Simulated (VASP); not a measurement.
Elastic constants (GPa) of a crystal from PBEsol GGA, VASP's PBE PAW potentials (set 64) (VASP 6.6.1):

|  | xx | yy | zz | yz | xz | xy |
|---|---|---|---|---|---|---|
| xx | 173.4 | 77.1 | 77.1 | 0.0 | 0.0 | 0.0 |
| yy | 77.1 | 173.4 | 77.1 | 0.0 | 0.0 | 0.0 |
| zz | 77.1 | 77.1 | 173.4 | 0.0 | 0.0 | 0.0 |
| yz | 0.0 | 0.0 | 0.0 | 39.4 | 0.0 | 0.0 |
| xz | 0.0 | 0.0 | 0.0 | 0.0 | 39.4 | 0.0 |
| xy | 0.0 | 0.0 | 0.0 | 0.0 | 0.0 | 39.4 |

Finite-difference elastic constants of metals are sensitive to mesh and smearing; shear constants can be off by tens of GPa.

Question: Work out the Voigt, Reuss and Hill moduli, Young's modulus and Poisson's ratio.

Answer: All eigenvalues are positive (smallest 39.4 GPa), so the crystal is stable. K_V = (C11+C22+C33+2(C12+C13+C23))/9 = (520.2 + 2×231.3)/9 = 109.2 GPa; G_V = (520.2 − 231.3 + 3×118.2)/15 = 42.9 GPa. From the compliances, K_R = 109.2 GPa and G_R = 42.5 GPa. Hill: K = 109.2 GPa, G = 42.7 GPa, E = 9KG/(3K+G) = 113.3 GPa, ν = (3K−2G)/(2(3K+G)) = 0.327. K/G = 2.56, above Pugh's 1.75; universal anisotropy A^U = 0.05.

Question: With a density of 4.24 g/cm³, what are the mean sound speeds?

Answer: v_l = √((K+4G/3)/ρ) = 6.26 km/s and v_t = √(G/ρ) = 3.17 km/s. The crystal is ZrAl3 (space group Pm-3m), cubic.

The structure comes from a computed database's ZrAl3 entry (Pm-3m); how it stands against other phases isn't given here. It was relaxed first. The electron count is odd and the run is not spin-polarised, which forces a metal.
